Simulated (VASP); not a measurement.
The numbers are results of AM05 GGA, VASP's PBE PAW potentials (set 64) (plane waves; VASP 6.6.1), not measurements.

A VASP calculation is set up with these files.

KPOINTS:
```
Automatic mesh
0
Gamma
17 17 17
0 0 0
```

### INCAR
```
ALGO  =  Normal
EDIFF  =  1E-7
ENCUT  =  520
GGA  =  AM
ISIF  =  2
ISMEAR  =  1
LASPH  =  .TRUE.
LCHARG  =  .FALSE.
LMAXMIX  =  4
LREAL  =  .FALSE.
LWAVE  =  .FALSE.
NELM  =  100
PREC  =  Accurate
SIGMA  =  0.1
SYSTEM  =  Cu
```

File POSCAR:
```
Cu
1.7656110
  0.0000000000   1.0000002126   1.0000002126
  1.0000002126   0.0000000000   1.0000002126
  1.0000002126   1.0000002126   0.0000000000
Cu
1
Cartesian
  0.0000000000   0.0000000000   0.0000000000
```

POTCAR, in this order: Cu (PBE.64 set). Program: vasp_std.

Output

### OUTCAR
```
 ion  position               nearest neighbor table
   1  0.000  0.000  0.000-
  LATTYP: Found a face centered cubic cell.
 ALAT       =     3.5312227508
 Subroutine PRICEL returns:
 Original cell was already a primitive cell.
 Subroutine GETGRP returns: Found 48 space group operations
The static configuration has the point symmetry O_h .
The dynamic configuration has the point symmetry O_h .
 Subroutine INISYM returns: Found 48 space group operations
 Subroutine IBZKPT returns following result:
 Found    165 irreducible k-points:

 Following reciprocal coordinates:
            Coordinates               Weight
  0.000000  0.000000  0.000000      1.000000
  0.058824  0.000000  0.000000      8.000000
  0.117647  0.000000  0.000000      8.000000
  0.176471  0.000000  0.000000      8.000000
  0.235294  0.000000  0.000000      8.000000
  0.294118  0.000000  0.000000      8.000000
  0.352941  0.000000  0.000000      8.000000
  0.411765  0.000000  0.000000      8.000000
  0.470588  0.000000  0.000000      8.000000
  0.058824  0.058824  0.000000      6.000000
  0.117647  0.058824  0.000000     24.000000
  0.176471  0.058824  0.000000     24.000000
  0.235294  0.058824  0.000000     24.000000
  0.294118  0.058824  0.000000     24.000000
  0.352941  0.058824  0.000000     24.000000
  0.411765  0.058824  0.000000     24.000000
  0.470588  0.058824  0.000000     24.000000
 -0.470588  0.058824  0.000000     24.000000
 -0.411765  0.058824  0.000000     24.000000
 -0.352941  0.058824  0.000000     24.000000
 -0.294118  0.058824  0.000000     24.000000
 -0.235294  0.058824  0.000000     24.000000
 -0.176471  0.058824  0.000000     24.000000
 -0.117647  0.058824  0.000000     24.000000
 -0.058824  0.058824  0.000000     12.000000
  0.117647  0.117647  0.000000      6.000000
  0.176471  0.117647  0.000000     24.000000
  0.235294  0.117647  0.000000     24.000000
  0.294118  0.117647  0.000000     24.000000
  0.352941  0.117647  0.000000     24.000000
  0.411765  0.117647  0.000000     24.000000
  0.470588  0.117647  0.000000     24.000000
 -0.470588  0.117647  0.000000     24.000000
 -0.411765  0.117647  0.000000     24.000000
 -0.352941  0.117647  0.000000     24.000000
 -0.294118  0.117647  0.000000     24.000000
 -0.235294  0.117647  0.000000     24.000000
 -0.176471  0.117647  0.000000     24.000000
 -0.117647  0.117647  0.000000     12.000000
  0.176471  0.176471  0.000000      6.000000
   k-points           NKPTS =    165   k-points in BZ     NKDIM =    165   number of bands    NBANDS=      9
   number of dos      NEDOS =    301   number of ions     NIONS =      1
   total plane-waves  NPLWV =   8000
   dimension x,y,z NGX =    20 NGY =   20 NGZ =   20
   dimension x,y,z NGXF=    40 NGYF=   40 NGZF=   40
   ions per type =               1
   PREC   = accura    normal or accurate (medium, high low for compatibility)
   ISTART =      0    job   : 0-new  1-cont  2-samecut
   ICHARG =      2    charge: 1-file 2-atom 10-const
   ISPIN  =      1    spin polarized calculation?
   LNONCOLLINEAR =      F non collinear calculations
   LSORBIT =      F    spin-orbit coupling
   INIWAV =      1    electr: 0-lowe 1-rand  2-diag
   ENCUT  =  520.0 eV  38.22 Ry    6.18 a.u.   4.64  4.64  4.64*2*pi/ulx,y,z
   NELM   =    100;   NELMIN=  2; NELMDL= -5     # of ELM steps
   EDIFF  = 0.1E-06   stopping-criterion for ELM
   LREAL  =      F    real-space projection
   NLSPLINE    = F    spline interpolate recip. space projectors
   LMAXMIX     =    4 max onsite mixed and CHGCAR
   VOSKOWN=      0    Vosko Wilk Nusair interpolation
...
```

**OSZICAR**
```
       N       E                     dE             d eps       ncg     rms          rms(c)
DAV:   1     0.356844904068E+02    0.35684E+02   -0.58089E+03  3083   0.211E+03
DAV:   2    -0.467859707723E+01   -0.40363E+02   -0.38244E+02  2988   0.199E+02
DAV:   3    -0.511502266697E+01   -0.43643E+00   -0.43531E+00  3652   0.298E+01
DAV:   4    -0.511778790665E+01   -0.27652E-02   -0.27649E-02  3662   0.213E+00
DAV:   5    -0.511781692758E+01   -0.29021E-04   -0.29021E-04  3543   0.169E-01    0.826E+00
DAV:   6    -0.443335439631E+01    0.68446E+00   -0.18193E+01  3117   0.101E+02    0.379E+00
DAV:   7    -0.407570709315E+01    0.35765E+00   -0.26293E+00  3156   0.382E+01    0.657E-01
DAV:   8    -0.406068444819E+01    0.15023E-01   -0.57531E-03  4011   0.109E+00    0.260E-01
DAV:   9    -0.405943714348E+01    0.12473E-02   -0.77633E-03  3329   0.191E+00    0.244E-02
DAV:  10    -0.405944657502E+01   -0.94315E-05   -0.22205E-05  4092   0.891E-02    0.103E-02
DAV:  11    -0.405944741743E+01   -0.84241E-06   -0.24771E-06  3340   0.372E-02    0.249E-04
DAV:  12    -0.405944745499E+01   -0.37556E-07   -0.98248E-09  1937   0.134E-03
   1 F= -.40594475E+01 E0= -.40594516E+01  d E =0.124178E-04
```

### OUTCAR
```
------------------------ aborting loop because EDIFF is reached ----------------------------------------
  FORCE on cell =-STRESS in cart. coord.  units (eV):
  Direction    XX          YY          ZZ          XY          YZ          ZX
  --------------------------------------------------------------------------------------
  Total        0.3420259      0.3420259      0.3420259     -0.0000000      0.0000000     -0.0000000
  in kB       49.7799204     49.7799204     49.7799204     -0.0000000      0.0000000     -0.0000000
  external PRESSURE =      49.7799204 kB  Pullay stress =       0.0000000 kB
  volume of cell :       11.01
      direct lattice vectors                 reciprocal lattice vectors
     0.000000000  1.765611375  1.765611375    -0.283188026  0.283188026  0.283188026
     1.765611375  0.000000000  1.765611375     0.283188026 -0.283188026  0.283188026
     1.765611375  1.765611375  0.000000000     0.283188026  0.283188026 -0.283188026
 POSITION                                       TOTAL-FORCE (eV/Angst)
 -----------------------------------------------------------------------------------
      0.00000      0.00000      0.00000        -0.000000      0.000000      0.000000
 -----------------------------------------------------------------------------------
    total drift:                               -0.000000     -0.000000     -0.000000
  FREE ENERGIE OF THE ION-ELECTRON SYSTEM (eV)
  ---------------------------------------------------
  free  energy   TOTEN  =        -4.0594474550 eV

  energy  without entropy=       -4.0594598728  energy(sigma->0) =       -4.05945159
```
(Selected blocks of OUTCAR.)

File OUTCAR:
```
 val. band max:        8.2562929176   @ k =   0.4706   0.1765   0.0000

 cond. band min:       8.4387162024   @ k =  -0.3529   0.1765   0.0000


 Fermi energy:         8.4249155881

 k-point     1 :       0.0000    0.0000    0.0000
  band No.  band energies     occupation
      1      -1.6174      2.00000
      2       5.0506      2.00000
      3       5.0506      2.00000
      4       5.0506      2.00000
      5       5.9785      2.00000
      6       5.9785      2.00000
      7      31.4004      0.00000
      8      34.6406      0.00000
      9      34.6406      0.00000

 k-point     2 :       0.0588    0.0000    0.0000
  band No.  band energies     occupation
      1      -1.4847      2.00000
      2       5.0201      2.00000
      3       5.0772      2.00000
      4       5.0772      2.00000
      5       5.9677      2.00000
      6       5.9677      2.00000
      7      30.7669      0.00000
      8      33.0319      0.00000
      9      34.2330      0.00000

 k-point     3 :       0.1176    0.0000    0.0000
  band No.  band energies     occupation
      1      -1.0922      2.00000
      2       4.9382      2.00000
      3       5.1448      2.00000
      4       5.1448      2.00000
      5       5.9467      2.00000
      6       5.9467      2.00000
      7      28.2363      0.00000
      8      32.2517      0.00000
      9      33.5127      0.00000

 k-point     4 :       0.1765    0.0000    0.0000
  band No.  band energies     occupation
      1      -0.4585      2.00000
      2       4.8341      2.00000
      3       5.2140      2.00000
      4       5.2140      2.00000
      5       5.9525      2.00000
      6       5.9525      2.00000
      7      25.1325      0.00000
      8      31.9100      0.00000
      9      32.8475      0.00000

 k-point     5 :       0.2353    0.0000    0.0000
  band No.  band energies     occupation
      1       0.3737      2.00000
      2       4.7611      2.00000
      3       5.2317      2.00000
...
```

The compound is Cu in the fcc structure. This cell is one point of a volume scan, at 0.97 of the reference volume.
